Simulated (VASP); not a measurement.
Method: LDA (Ceperley-Alder, Perdew-Zunger) with spin-orbit coupling, VASP's LDA PAW potentials (set 64) (plane waves; VASP).

A VASP calculation is set up with these files.

**POSCAR**
```
ZrS3
5.2634070
  1.0000000000   0.0000000000   0.0000000000
  0.0000000000   0.7051529551   0.0000000000
 -0.2294523300   0.0000000000   1.7612924480
Zr S
2 6
Cartesian
  0.1352052658   0.5288647163   1.1479928047
  0.6353424042   0.1762882388   0.6132996433
  0.8338970406   0.5288647163   0.3098289545
 -0.0633493706   0.1762882388   1.4514634935
  0.1352466235   0.1762882388   0.7876675957
  0.6353010465   0.5288647163   0.9736248523
  0.3343548760   0.1762882388   1.4509703316
  0.4361927940   0.5288647163   0.3103221164
```

**INCAR**
```
SYSTEM = ZrS3
PREC = Accurate
ENCUT = 300
EDIFF = 1E-6
NELM = 100
ALGO = Normal
LREAL = .FALSE.
LASPH = .TRUE.
ISMEAR = 0
SIGMA = 0.01
LMAXMIX = 4
LWAVE = .FALSE.
LCHARG = .FALSE.
ISIF = 2
LSORBIT = .TRUE.
LNONCOLLINEAR = .TRUE.
MAGMOM = 0.0 0.0 0.0 0.0 0.0 0.0 0.0 0.0 0.0 0.0 0.0 0.0 0.0 0.0 0.0 0.0 0.0 0.0 0.0 0.0 0.0 0.0 0.0 0.0
GGA_COMPAT = .FALSE.
LORBIT = 11
```

### KPOINTS
```
Automatic mesh
0
Gamma
4 5 2
0 0 0
```

POTCAR, in this order: Zr_sv S (LDA.64 set). Program: vasp_ncl.

What VASP printed:

### OSZICAR
```
       N       E                     dE             d eps       ncg     rms          rms(c)
DAV:   1     0.354643390588E+03    0.35464E+03   -0.21607E+04  2744   0.100E+03
DAV:   2    -0.244647036292E+02   -0.37911E+03   -0.36959E+03  3224   0.293E+02
DAV:   3    -0.575861209483E+02   -0.33121E+02   -0.32872E+02  3352   0.767E+01
DAV:   4    -0.605308274908E+02   -0.29447E+01   -0.29398E+01  4504   0.199E+01
DAV:   5    -0.606801567158E+02   -0.14933E+00   -0.14930E+00  3680   0.324E+00    0.250E+01
DAV:   6    -0.569534880846E+02    0.37267E+01   -0.14916E+01  3080   0.151E+01    0.126E+01
DAV:   7    -0.567803475287E+02    0.17314E+00   -0.16443E+00  3864   0.513E+00    0.519E+00
DAV:   8    -0.567624454265E+02    0.17902E-01   -0.20474E-01  3208   0.197E+00    0.113E+00
DAV:   9    -0.567581948151E+02    0.42506E-02   -0.20097E-02  3552   0.668E-01    0.730E-01
DAV:  10    -0.567577848401E+02    0.40997E-03   -0.48661E-03  3168   0.310E-01    0.350E-01
DAV:  11    -0.567576962487E+02    0.88591E-04   -0.46266E-04  3736   0.919E-02    0.119E-01
DAV:  12    -0.567576982201E+02   -0.19714E-05   -0.14994E-04  3216   0.500E-02    0.362E-02
DAV:  13    -0.567576953034E+02    0.29167E-05   -0.72650E-05  3168   0.347E-02    0.284E-02
DAV:  14    -0.567576953052E+02   -0.17326E-08   -0.52398E-06  2960   0.107E-02
   1 F= -.56757695E+02 E0= -.56757695E+02  d E =-.260205E-81  mag=     0.0000    -0.0000    -0.0000
```

File OUTCAR:
```
------------------------ aborting loop because EDIFF is reached ----------------------------------------
  FORCE on cell =-STRESS in cart. coord.  units (eV):
  Direction    XX          YY          ZZ          XY          YZ          ZX
  --------------------------------------------------------------------------------------
  Total       -9.9526481    -10.0896418     -8.8301368      0.0000000      0.0000000      0.0224393
  in kB      -88.0508532    -89.2628330    -78.1200207      0.0000000      0.0000000      0.1985201
  external PRESSURE =     -85.1445690 kB  Pullay stress =       0.0000000 kB
  volume of cell :      181.10
      direct lattice vectors                 reciprocal lattice vectors
     5.263407000  0.000000000  0.000000000     0.189991008  0.000000000  0.024751074
     0.000000000  3.711507000  0.000000000     0.000000000  0.269432336  0.000000000
    -1.207701000  0.000000000  9.270399000     0.000000000  0.000000000  0.107870222
 POSITION                                       TOTAL-FORCE (eV/Angst)
 -----------------------------------------------------------------------------------
      0.71164      2.78363      6.04235        -0.001802      0.000000      0.015589
      3.34407      0.92788      3.22805         0.001802      0.000000     -0.015589
      4.38914      2.78363      1.63076        -0.570988      0.000000      0.554524
     -0.33343      0.92788      7.63964         0.570988      0.000000     -0.554524
      0.71186      0.92788      4.14582        -0.000293     -0.000000      0.324965
      3.34385      2.78363      5.12458         0.000293      0.000000     -0.324965
      1.75985      0.92788      7.63705        -0.569241      0.000000     -0.526029
      2.29586      2.78363      1.63335         0.569241      0.000000      0.526029
 -----------------------------------------------------------------------------------
    total drift:                               -0.000000     -0.000000     -0.000000
  FREE ENERGIE OF THE ION-ELECTRON SYSTEM (eV)
  ---------------------------------------------------
  free  energy   TOTEN  =       -56.7576953052 eV

  energy  without entropy=      -56.7576953052  energy(sigma->0) =      -56.75769531

 total charge

# of ion       s       p       d       tot
------------------------------------------
    1        2.146   5.989   1.481   9.615
    2        2.146   5.989   1.481   9.615
    3        1.366   2.290   0.000   3.656
    4        1.366   2.290   0.000   3.656
    5        1.325   2.399   0.000   3.724
    6        1.325   2.399   0.000   3.724
    7        1.365   2.291   0.000   3.657
    8        1.365   2.291   0.000   3.657
--------------------------------------------------
tot         12.404  25.939   2.961  41.304

 magnetization (x)

# of ion       s       p       d       tot
------------------------------------------
    1        0.000   0.000   0.000   0.000
    2        0.000   0.000   0.000   0.000
    3        0.000   0.000   0.000   0.000
    4        0.000   0.000   0.000   0.000
    5        0.000   0.000   0.000   0.000
    6        0.000   0.000   0.000   0.000
    7        0.000   0.000   0.000   0.000
    8        0.000   0.000   0.000   0.000
--------------------------------------------------
tot          0.000   0.000   0.000   0.000

 magnetization (y)

# of ion       s       p       d       tot
------------------------------------------
    1        0.000   0.000  -0.000  -0.000
    2        0.000   0.000  -0.000  -0.000
    3       -0.000   0.000   0.000   0.000
    4       -0.000   0.000   0.000   0.000
    5       -0.000   0.000   0.000   0.000
    6       -0.000   0.000   0.000   0.000
    7       -0.000  -0.000   0.000  -0.000
    8       -0.000  -0.000   0.000  -0.000
--------------------------------------------------
tot          0.000   0.000  -0.000  -0.000

 magnetization (z)

# of ion       s       p       d       tot
------------------------------------------
    1        0.000   0.000   0.000   0.000
    2        0.000   0.000   0.000   0.000
    3        0.000   0.000   0.000   0.000
    4        0.000   0.000   0.000   0.000
    5        0.000   0.000   0.000   0.000
    6        0.000   0.000   0.000   0.000
    7        0.000   0.000   0.000   0.000
    8        0.000   0.000   0.000   0.000
--------------------------------------------------
tot          0.000   0.000   0.000   0.000

 Ion:    1  E_soc:     -0.1420927

 Ion:    2  E_soc:     -0.1420927

 Ion:    3  E_soc:     -0.0020903

 Ion:    4  E_soc:     -0.0020903

 Ion:    5  E_soc:     -0.0020550

 Ion:    6  E_soc:     -0.0020550

 Ion:    7  E_soc:     -0.0020843

 Ion:    8  E_soc:     -0.0020843
```
(Selected blocks of OUTCAR.)

At this cut-off the stress carries a Pulay error, which pulls relaxed volumes low.

The structure comes from a computed database's ZrS3 entry; how it stands against other phases isn't given here. The cell was not relaxed at this level and is stretched beyond its equilibrium size, which shows in the large negative pressure and in the forces that pull the S–S pairs together. The run is one of a series of settings (GGA_COMPAT = .FALSE., LNONCOLLINEAR = .TRUE., LSORBIT = .TRUE., MAGMOM = 0.0 0.0 0.0 0.0 0.0 0.0 0.0 0.0 0.0 0.0 0.0 0.0 0.0 0.0 0.0 0.0 0.0 0.0 0.0 0.0 0.0 0.0 0.0 0.0, program vasp_ncl against the base run), some of them coarse on purpose.
